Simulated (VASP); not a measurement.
# Rb2NaYBr6 (Fm-3m) in VASP: single point with r2SCAN

Aim: the single point of Rb2NaYBr6 with r2SCAN.

Program: VASP 6.6.1. These are calculated values, not measurements. Logs are shortened: lines on timing, memory, paths and dates and some standing lists are left out, and cuts for length are marked.

**1. The cell of the first run**

The structure is cubic, space group Fm-3m (No. 225). Conventional cell: a = 10.520 Å, b = 10.520 Å, c = 10.520 Å, α = 90.00°, β = 90.00°, γ = 90.00°. Br (site symmetry 4mm) has 1 Y at 2.57 Å and 1 Na at 2.69 Å within 3.4 Å. Within 3.6 Å of Na (site symmetry m-3m) lie 6 Br at 2.69 Å. Within 3.4 Å of Y (site symmetry m-3m) lie 6 Br at 2.57 Å. Rb (site symmetry -43m) has 12 Br at 3.72 Å and 4 Na at 4.56 Å and 4 Y at 4.56 Å within 4.9 Å.

**2. Single point, r2SCAN**

Input file POSCAR:

```
Rb2NaYBr6
1.0
    0.0000000000      5.2601670000      5.2601670000
    5.2601670000      0.0000000000      5.2601670000
    5.2601670000      5.2601670000      0.0000000000
Br Na Y Rb
6 1 1 2
Direct
    0.7560000000      0.2440000000      0.2440000000
    0.2440000000      0.7560000000      0.2440000000
    0.2440000000      0.7560000000      0.7560000000
    0.7560000000      0.2440000000      0.7560000000
    0.2440000000      0.2440000000      0.7560000000
    0.7560000000      0.7560000000      0.2440000000
    0.5000000000      0.5000000000      0.5000000000
    0.0000000000      0.0000000000      0.0000000000
    0.2500000000      0.2500000000      0.2500000000
    0.7500000000      0.7500000000      0.7500000000
```

Input file INCAR.step1:

```
SYSTEM = Rb2NaYBr6
PREC = Accurate
ENCUT = 520
ISMEAR = -1
SIGMA = 0.1
LREAL = .FALSE.
LASPH = .TRUE.
NELM = 100
NBANDS = 50
GGA = PE
ALGO = Normal
EDIFF = 1E-4
LWAVE = .TRUE.
LCHARG = .FALSE.
```

Input file INCAR.step2:

```
SYSTEM = Rb2NaYBr6
PREC = Accurate
ENCUT = 520
EDIFF = 1E-6
ISMEAR = -1
SIGMA = 0.1
LREAL = .FALSE.
LASPH = .TRUE.
NELM = 100
ALGO = Normal
ISIF = 2
LWAVE = .FALSE.
LCHARG = .TRUE.
METAGGA = R2SCAN
LMIXTAU = .TRUE.
LELF = .TRUE.
LVHAR = .TRUE.
NBANDS = 50
ISTART = 1
```

Input file KPOINTS:

```
Automatic mesh
0
G
  4 4 4
  0 0 0
```

Potentials or basis: VASP PAW PBE potentials, release 64 (Br, Na_pv, Y_sv, Rb_sv).

Run with:

```sh
cat potpaw_PBE.64/Br/POTCAR potpaw_PBE.64/Na_pv/POTCAR potpaw_PBE.64/Y_sv/POTCAR potpaw_PBE.64/Rb_sv/POTCAR > POTCAR
cp INCAR.step1 INCAR
mpirun -np 1 vasp_std > vasp.out
cp INCAR.step2 INCAR
mpirun -np 1 vasp_std > vasp.out
```

OUTCAR:

```text
SYSTEM = Rb2NaYBr6
   PREC = Accurate
   ENCUT = 520
   EDIFF = 1E-6
   ISMEAR = -1
   LREAL = .FALSE.
   LASPH = .TRUE.
   NELM = 100
   ISIF = 2
   METAGGA = R2SCAN
   ISTART = 1

 ion  position               nearest neighbor table
   1  0.756  0.244  0.244-   8 2.57   7 2.69  10 3.72  10 3.72   9 3.72   9 3.72
   2  0.244  0.756  0.244-   8 2.57   7 2.69  10 3.72  10 3.72   9 3.72   9 3.72
   3  0.244  0.756  0.756-   8 2.57   7 2.69  10 3.72  10 3.72   9 3.72   9 3.72
   4  0.756  0.244  0.756-   8 2.57   7 2.69  10 3.72  10 3.72   9 3.72   9 3.72
   5  0.244  0.244  0.756-   8 2.57   7 2.69  10 3.72  10 3.72   9 3.72   9 3.72
   6  0.756  0.756  0.244-   8 2.57   7 2.69  10 3.72  10 3.72   9 3.72   9 3.72
   7  0.500  0.500  0.500-   1 2.69   2 2.69   3 2.69   4 2.69   5 2.69   6 2.69
   8  0.000  0.000  0.000-   1 2.57   2 2.57   3 2.57   4 2.57   5 2.57   6 2.57   9 4.56  10 4.56
                            10 4.56  10 4.56  10 4.56   9 4.56   9 4.56   9 4.56
   9  0.250  0.250  0.250-   1 3.72   4 3.72   2 3.72   3 3.72   3 3.72   4 3.72   1 3.72   2 3.72
                             5 3.72   6 3.72   6 3.72   5 3.72   8 4.56   8 4.56   8 4.56   8 4.56
  10  0.750  0.750  0.750-   3 3.72   4 3.72   1 3.72   2 3.72   1 3.72   4 3.72   2 3.72   3 3.72
                             5 3.72   6 3.72   6 3.72   5 3.72   8 4.56   8 4.56   8 4.56   8 4.56

  LATTYP: Found a face centered cubic cell.
 ALAT       =    10.5203340000

  Lattice vectors:

 A1 = (   0.0000000000,   5.2601670000,   5.2601670000)
 A2 = (   5.2601670000,   0.0000000000,   5.2601670000)
 A3 = (   5.2601670000,   5.2601670000,   0.0000000000)

Analysis of symmetry for initial positions (statically):
=====================================================================
 Subroutine PRICEL returns:
 Original cell was already a primitive cell.

 Routine SETGRP: Setting up the symmetry group for a
 face centered cubic supercell.

 Subroutine GETGRP returns: Found 48 space group operations
 (whereof 48 operations were pure point group operations)
 out of a pool of 48 trial point group operations.

The static configuration has the point symmetry O_h .

Analysis of symmetry for dynamics (positions and initial velocities):
=====================================================================
 Subroutine PRICEL returns:
 Original cell was already a primitive cell.

 Routine SETGRP: Setting up the symmetry group for a
 face centered cubic supercell.

 Subroutine GETGRP returns: Found 48 space group operations
 (whereof 48 operations were pure point group operations)
 out of a pool of 48 trial point group operations.

The dynamic configuration has the point symmetry O_h .

 Subroutine INISYM returns: Found 48 space group operations
 (whereof 48 operations are pure point group operations),
 and found     1 'primitive' translations

----------------------------------------------------------------------------------------

                                     Primitive cell

  volume of cell :     291.0909

  direct lattice vectors                    reciprocal lattice vectors
     0.000000000  5.260167000  5.260167000    -0.095054016  0.095054016  0.095054016
     5.260167000  0.000000000  5.260167000     0.095054016 -0.095054016  0.095054016
     5.260167000  5.260167000  0.000000000     0.095054016  0.095054016 -0.095054016

  length of vectors
     7.438999512  7.438999512  7.438999512     0.164638386  0.164638386  0.164638386

  position of ions in fractional coordinates (direct lattice)
     0.756000000  0.244000000  0.244000000
     0.244000000  0.756000000  0.244000000
     0.244000000  0.756000000  0.756000000
     0.756000000  0.244000000  0.756000000
     0.244000000  0.244000000  0.756000000
     0.756000000  0.756000000  0.244000000
     0.500000000  0.500000000  0.500000000
     0.000000000  0.000000000  0.000000000
     0.250000000  0.250000000  0.250000000
     0.750000000  0.750000000  0.750000000

  ion indices of the primitive-cell ions
   primitive index   ion index
                 1           1
                 2           2
                 3           3
                 4           4
                 5           5
                 6           6
                 7           7
                 8           8
                 9           9
                10          10

----------------------------------------------------------------------------------------

 KPOINTS: Automatic mesh

Automatic generation of k-mesh.
 Grid dimensions read from file:
 generate k-points for:    4    4    4

 Generating k-lattice:

  Cartesian coordinates                     Fractional coordinates (reciprocal lattice)
    -0.023763504  0.023763504  0.023763504     0.250000000  0.000000000  0.000000000
     0.023763504 -0.023763504  0.023763504     0.000000000  0.250000000  0.000000000
     0.023763504  0.023763504 -0.023763504     0.000000000  0.000000000  0.250000000

  Length of vectors
     0.041159596  0.041159596  0.041159596

  Shift w.r.t. Gamma in fractional coordinates (k-lattice)
     0.000000000  0.000000000  0.000000000

 Subroutine IBZKPT returns following result:
 ===========================================

 Found      8 irreducible k-points:

 Following reciprocal coordinates:
            Coordinates               Weight
  0.000000  0.000000  0.000000      1.000000
  0.250000  0.000000  0.000000      8.000000
  0.500000  0.000000  0.000000      4.000000
  0.250000  0.250000  0.000000      6.000000
  0.500000  0.250000  0.000000     24.000000
 -0.250000  0.250000  0.000000     12.000000
  0.500000  0.500000  0.000000      3.000000
 -0.250000  0.500000  0.250000      6.000000
   k-points           NKPTS =      8   k-points in BZ     NKDIM =      8   number of bands    NBANDS=     50
   number of dos      NEDOS =    301   number of ions     NIONS =     10
   total plane-waves  NPLWV = 175616
   dimension x,y,z NGX =    56 NGY =   56 NGZ =   56
   dimension x,y,z NGXF=   112 NGYF=  112 NGZF=  112
   ions per type =               6   1   1   2
   NGX,Y,Z   is equivalent  to a cutoff of  12.51, 12.51, 12.51 a.u.
   NGXF,Y,Z  is equivalent  to a cutoff of  25.03, 25.03, 25.03 a.u.
 SYSTEM =  Rb2NaYBr6
   PREC   = accura    normal or accurate (medium, high low for compatibility)
   ISTART =      1    job   : 0-new  1-cont  2-samecut
   ICHARG =      0    charge: 1-file 2-atom 10-const
   ISPIN  =      1    spin polarized calculation?
   LNONCOLLINEAR =      F non collinear calculations
   LSORBIT =      F    spin-orbit coupling
   LASPH  =      T    aspherical Exc in radial PAW
   ENCUT  =  520.0 eV  38.22 Ry    6.18 a.u.  13.83 13.83 13.83*2*pi/ulx,y,z
   NELM   =    100;   NELMIN=  2; NELMDL=  0     # of ELM steps
   EDIFF  = 0.1E-05   stopping-criterion for ELM
   LREAL  =      F    real-space projection
   EDIFFG = 0.1E-04   stopping-criterion for IOM
   NSW    =      0    number of steps for IOM
   IBRION =     -1    ionic relax: 0-MD 1-quasi-New 2-CG
   NFREE  =      0    steps in history (QN), initial steepest desc. (CG)
   ISIF   =      2    stress and relaxation
   ISYM   =      2    0-nonsym 1-usesym 2-fastsym
   POTIM  = 0.5000    time-step for ionic-motion
   TEBEG  =    0.0;   TEEND  =   0.0 temperature during run
   PSTRESS=    0.0 pullay stress
   NELECT =      78.0000    total number of electrons
   NUPDOWN=      -1.0000    fix difference up-down
   EMIN   =  10.00;   EMAX   =-10.00  energy-range for DOS
   EFERMI =   0.00;   METHOD = LEGACY
   ISMEAR =    -1;   SIGMA  =   0.10  broadening in eV -4-tet -1-fermi 0-gaus
   EFERMI_NEDOS =   21; number of points for ismear=-14 and -15
   IALGO  =     38    algorithm
   IMIX   =      4    mixing-type and parameters
     AMIX     =   0.40;   BMIX     =  1.00
     AMIX_MAG =   1.60;   BMIX_MAG =  1.00
  volume/ion in A,a.u.               =      29.11       196.44
  Fermi-wavevector in a.u.,A,eV,Ry     =   1.055432  1.994477 15.156023  1.113936
  Thomas-Fermi vector in A             =   2.190630
   LORBIT       =      0    0 simple, 1 ext, 2 COOP (PROOUT), +10 PAW based schemes
   METAGGA = R2SCAN    functional components
   LHFCALC =     F    Hartree Fock is set to
   AEXX    =    0.0000 exact exchange contribution
   IVDW    =     0    specifies the selected vdW correction
   LEPSILON=     F    determine dielectric tensor
   LRPA    =     F    only Hartree local field effects (RPA)
 non-spin polarized calculation
  energy-cutoff  :      520.00
  volume of cell :      291.09
 maximum number of plane-waves:      7884
   NGX = 27   NGY = 27   NGZ = 27

 number of electron      77.9999995 magnetization

 Free energy of the ion-electron system (eV)
  ---------------------------------------------------
  ext. energy  EPLUGINS =         0.00000000
  ---------------------------------------------------
  free energy    TOTEN  =      -150.27666160 eV

  energy without entropy =     -150.27666160  energy(sigma->0) =     -150.27666160

 E-fermi :   2.2375     XC(G=0):  -8.8860

 val. band max:       -0.0542982197   @ k =   0.0000   0.0000   0.0000
 cond. band min:       4.8377567304   @ k =   0.0000   0.0000   0.0000
 fundamental gap:      4.8920549500
 Fermi energy:         2.2374952549

 k-point     1 :       0.0000    0.0000    0.0000
  band No.  band energies     occupation
      1     -41.6815      2.00000
      2     -25.9175      2.00000
      3     -25.9145      2.00000
      4     -22.4370      2.00000
      5     -22.4366      2.00000
      6     -22.4366      2.00000
[... 42 lines left out ...]
     49       7.2229      0.00000
     50       7.8978      0.00000

 k-point     2 :       0.2500    0.0000    0.0000
  band No.  band energies     occupation
      1     -41.6815      2.00000
      2     -25.9170      2.00000
      3     -25.9149      2.00000
      4     -22.4370      2.00000
      5     -22.4365      2.00000
      6     -22.4365      2.00000
[... 310 lines left out ...]
 k-point     8 :      -0.2500    0.5000    0.2500
  band No.  band energies     occupation
      1     -41.6815      2.00000
      2     -25.9159      2.00000
      3     -25.9159      2.00000
      4     -22.4370      2.00000
      5     -22.4366      2.00000
      6     -22.4365      2.00000
[... 42 lines left out ...]
     49       8.3737      0.00000
     50       8.3895      0.00000

------------------------ aborting loop because EDIFF is reached ----------------------------------------

  FORCE on cell =-STRESS in cart. coord.  units (eV):
  Direction    XX          YY          ZZ          XY          YZ          ZX
  --------------------------------------------------------------------------------------
  -------------------------------------------------------------------------------------
  Total       15.1303205     15.1303205     15.1303205      0.0000000      0.0000000     -0.0000000
  in kB       83.2779675     83.2779675     83.2779675      0.0000000      0.0000000     -0.0000000
  external PRESSURE =      83.2779675 kB  Pullay stress =       0.0000000 kB

 VOLUME and BASIS-vectors are now :
 -----------------------------------------------------------------------------
  energy-cutoff  :      520.00
  volume of cell :      291.09
      direct lattice vectors                 reciprocal lattice vectors
     0.000000000  5.260167000  5.260167000    -0.095054016  0.095054016  0.095054016
     5.260167000  0.000000000  5.260167000     0.095054016 -0.095054016  0.095054016
     5.260167000  5.260167000  0.000000000     0.095054016  0.095054016 -0.095054016

 POSITION                                       TOTAL-FORCE (eV/Angst)
 -----------------------------------------------------------------------------------
      2.56696      5.26017      5.26017         1.697624      0.000000      0.000000
      5.26017      2.56696      5.26017         0.000000      1.697624      0.000000
      7.95337      5.26017      5.26017        -1.697624      0.000000      0.000000
      5.26017      7.95337      5.26017         0.000000     -1.697624      0.000000
      5.26017      5.26017      2.56696         0.000000      0.000000      1.697624
      5.26017      5.26017      7.95337         0.000000      0.000000     -1.697624
      5.26017      5.26017      5.26017         0.000000      0.000000      0.000000
      0.00000      0.00000      0.00000         0.000000      0.000000      0.000000
      2.63008      2.63008      2.63008        -0.000000     -0.000000      0.000000
      7.89025      7.89025      7.89025        -0.000000      0.000000      0.000000
 -----------------------------------------------------------------------------------
    total drift:                                0.000000      0.000000      0.000000

  FREE ENERGIE OF THE ION-ELECTRON SYSTEM (eV)
  ---------------------------------------------------
  free  energy   TOTEN  =      -150.2766615986 eV

  energy  without entropy=     -150.2766615984  energy(sigma->0) =     -150.27666160
```

Wall time 10 min (1 thread of Intel Xeon 6975P-C, shared host); peak memory 0.54 GiB.

Results:

| Item | Value |
| --- | --- |
| Free energy | -150.2767 eV |
| Pressure | 8.3 GPa |
| Largest force | 1.698 eV/Å |
| Band gap on the k mesh | 4.89 eV, direct |

Forces on the atoms (eV/Å):
```
Br   1.698  0.000  0.000
Br   0.000  1.698  0.000
Br  -1.698  0.000  0.000
Br   0.000 -1.698  0.000
Br   0.000  0.000  1.698
Br   0.000  0.000 -1.698
Na   0.000  0.000  0.000
Y    0.000  0.000  0.000
Rb   0.000  0.000  0.000
Rb   0.000  0.000  0.000
```

Levels at points of the mesh, in eV from the valence-band top:
| k point | band 37 | band 38 | band 39 | band 40 | band 41 | band 42 |
| --- | --- | --- | --- | --- | --- | --- |
| (0.00, 0.00, 0.00) | 0.00 | 0.00 | 0.00 | 4.89 | 4.89 | 4.89 |
| (0.50, 0.00, 0.00) | -0.39 | -0.39 | -0.38 | 5.16 | 5.38 | 5.38 |
| (0.50, 0.50, 0.00) | -0.51 | -0.51 | -0.03 | 5.01 | 5.92 | 5.92 |

Caveat: the PAW data sets were made with another functional, which shifts forces and pressure a little.
